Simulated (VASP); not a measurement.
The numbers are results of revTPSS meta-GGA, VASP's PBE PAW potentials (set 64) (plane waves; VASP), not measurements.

VASP ran on this input.

File POSCAR:
```
Li2S
1
    0.0000000000     2.8580635706     2.8580635706
    2.8580635706     0.0000000000     2.8580635706
    2.8580635706     2.8580635706     0.0000000000
Li S
2 1
Direct
  0.2500000000   0.2500000000   0.2500000000
  0.7500000000   0.7500000000   0.7500000000
  1.0000000000   0.0000000000   0.0000000000
```

KPOINTS:
```
Automatic mesh
0
Gamma
7 7 7
0 0 0
```

### INCAR
```
LWAVE = .FALSE.
PREC = Accurate
ISIF = 2
SYSTEM = Li2S
LREAL = .FALSE.
ENCUT = 520   # plane-wave cut-off (eV)
SIGMA = 0.05   # width (eV)
LCHARG = .FALSE.
LMIXTAU = .TRUE.
NELM = 100
LASPH = .TRUE.   # aspherical one-centre terms
METAGGA = RTPSS
EDIFF = 1E-7   # SCF stop (eV)
ALGO = Normal   # blocked Davidson
ISMEAR = 0   # Gaussian
```

POTCAR, in this order: Li_sv S (PBE.64 set). Program: vasp_std.

Output

**OSZICAR**
```
       N       E                     dE             d eps       ncg     rms          rms(c)
DAV:   1     0.344440891374E+02    0.34444E+02   -0.56942E+03   400   0.119E+03
DAV:   2    -0.973023665600E+01   -0.44174E+02   -0.42974E+02   506   0.216E+02
DAV:   3    -0.178879154416E+02   -0.81577E+01   -0.81117E+01   748   0.671E+01
DAV:   4    -0.183652356727E+02   -0.47732E+00   -0.47601E+00   638   0.215E+01
DAV:   5    -0.183874945317E+02   -0.22259E-01   -0.22243E-01   712   0.382E+00    0.673E+00
DAV:   6    -0.137030201639E+02    0.46845E+01   -0.99113E+00   400   0.343E+01    0.202E+00
DAV:   7    -0.147079730161E+02   -0.10050E+01   -0.43816E+00   604   0.235E+01    0.250E+00
DAV:   8    -0.147570045915E+02   -0.49032E-01   -0.48428E-01   668   0.709E+00    0.196E+00
DAV:   9    -0.157969685116E+02   -0.10400E+01   -0.65944E+00   502   0.162E+01    0.335E+00
DAV:  10    -0.147836243715E+02    0.10133E+01   -0.64964E+00   572   0.234E+01    0.114E+00
DAV:  11    -0.151638612401E+02   -0.38024E+00   -0.31909E+03   400   0.175E+04    0.297E+00
DAV:  12    -0.161410555475E+02   -0.97719E+00   -0.87427E+00   408   0.349E+01    0.365E+00
DAV:  13    -0.154393421265E+02    0.70171E+00   -0.14075E+00   464   0.132E+01    0.187E+00
DAV:  14    -0.149839971622E+02    0.45534E+00   -0.18940E+00   512   0.132E+01    0.712E-01
DAV:  15    -0.147262111309E+02    0.25779E+00   -0.30070E-01   440   0.658E+00    0.811E-01
DAV:  16    -0.146430600010E+02    0.83151E-01   -0.14718E-01   426   0.579E+00    0.741E-01
DAV:  17    -0.147474347377E+02   -0.10437E+00   -0.14245E-01   550   0.456E+00    0.798E-01
DAV:  18    -0.147395325003E+02    0.79022E-02   -0.15294E-02   476   0.131E+00    0.484E-01
DAV:  19    -0.147662506276E+02   -0.26718E-01   -0.20862E-02   610   0.188E+00    0.344E-01
DAV:  20    -0.147687093599E+02   -0.24587E-02   -0.11778E-03   670   0.439E-01    0.315E-01
DAV:  21    -0.147694718659E+02   -0.76251E-03   -0.14273E-03   544   0.498E-01    0.232E-01
DAV:  22    -0.147712323466E+02   -0.17605E-02   -0.35160E-04   434   0.250E-01    0.247E-01
DAV:  23    -0.147711423738E+02    0.89973E-04   -0.33360E-05   562   0.725E-02    0.256E-01
DAV:  24    -0.147649398213E+02    0.62026E-02   -0.13380E-03   570   0.545E-01    0.254E-01
DAV:  25    -0.147669912536E+02   -0.20514E-02   -0.10406E-04   448   0.135E-01    0.263E-01
DAV:  26    -0.147670180241E+02   -0.26770E-04   -0.26374E-05   408   0.640E-02    0.257E-01
DAV:  27    -0.147664230571E+02    0.59497E-03   -0.73828E-05   410   0.100E-01    0.247E-01
DAV:  28    -0.147667465860E+02   -0.32353E-03   -0.13616E-05   430   0.477E-02    0.248E-01
DAV:  29    -0.147657077307E+02    0.10389E-02   -0.96932E-05   410   0.107E-01    0.238E-01
DAV:  30    -0.147666965353E+02   -0.98880E-03   -0.83413E-05   410   0.129E-01    0.230E-01
DAV:  31    -0.147689048201E+02   -0.22083E-02   -0.16151E-04   560   0.217E-01    0.222E-01
DAV:  32    -0.147709598722E+02   -0.20551E-02   -0.20476E-04   582   0.226E-01    0.206E-01
DAV:  33    -0.147748462889E+02   -0.38864E-02   -0.90315E-04   570   0.513E-01    0.170E-01
DAV:  34    -0.147766028270E+02   -0.17565E-02   -0.33217E-04   608   0.280E-01    0.153E-01
DAV:  35    -0.147809354998E+02   -0.43327E-02   -0.28968E-03   562   0.881E-01    0.112E-01
DAV:  36    -0.147823855120E+02   -0.14500E-02   -0.14216E-03   570   0.632E-01    0.664E-02
DAV:  37    -0.147825854151E+02   -0.19990E-03   -0.30161E-04   450   0.309E-01    0.275E-02
DAV:  38    -0.147825965130E+02   -0.11098E-04   -0.39340E-05   494   0.102E-01    0.115E-02
DAV:  39    -0.147826003507E+02   -0.38377E-05   -0.45053E-06   482   0.365E-02    0.560E-03
DAV:  40    -0.147826093524E+02   -0.90017E-05   -0.55324E-06   564   0.406E-02    0.320E-03
DAV:  41    -0.147826113778E+02   -0.20255E-05   -0.88996E-06   444   0.578E-02    0.193E-03
DAV:  42    -0.147826115928E+02   -0.21500E-06   -0.26979E-07   456   0.825E-03    0.152E-03
DAV:  43    -0.147826116877E+02   -0.94853E-07   -0.53987E-07   460   0.116E-02
   1 F= -.14782612E+02 E0= -.14782612E+02  d E =-.754029E-25
```

File OUTCAR:
```
------------------------ aborting loop because EDIFF is reached ----------------------------------------
  FORCE on cell =-STRESS in cart. coord.  units (eV):
  Direction    XX          YY          ZZ          XY          YZ          ZX
  --------------------------------------------------------------------------------------
  Total       -0.3365574     -0.3365574     -0.3365574      0.0000000      0.0000000      0.0000000
  in kB      -11.5484598    -11.5484598    -11.5484598      0.0000000      0.0000000      0.0000000
  external PRESSURE =     -11.5484598 kB  Pullay stress =       0.0000000 kB
  volume of cell :       46.69
      direct lattice vectors                 reciprocal lattice vectors
     0.000000000  2.858063571  2.858063571    -0.174943624  0.174943624  0.174943624
     2.858063571  0.000000000  2.858063571     0.174943624 -0.174943624  0.174943624
     2.858063571  2.858063571  0.000000000     0.174943624  0.174943624 -0.174943624
 POSITION                                       TOTAL-FORCE (eV/Angst)
 -----------------------------------------------------------------------------------
      1.42903      1.42903      1.42903        -0.000000     -0.000000     -0.000000
      4.28710      4.28710      4.28710         0.000000      0.000000      0.000000
      0.00000      0.00000      0.00000        -0.000000      0.000000     -0.000000
 -----------------------------------------------------------------------------------
    total drift:                                0.000000     -0.000000      0.000000
  FREE ENERGIE OF THE ION-ELECTRON SYSTEM (eV)
  ---------------------------------------------------
  free  energy   TOTEN  =       -14.7826116877 eV

  energy  without entropy=      -14.7826116877  energy(sigma->0) =      -14.78261169
```
(Selected blocks of OUTCAR.)

The compound is Li2S in the antifluorite structure. This cell is one point of a volume scan, at 1.03 of the reference volume.
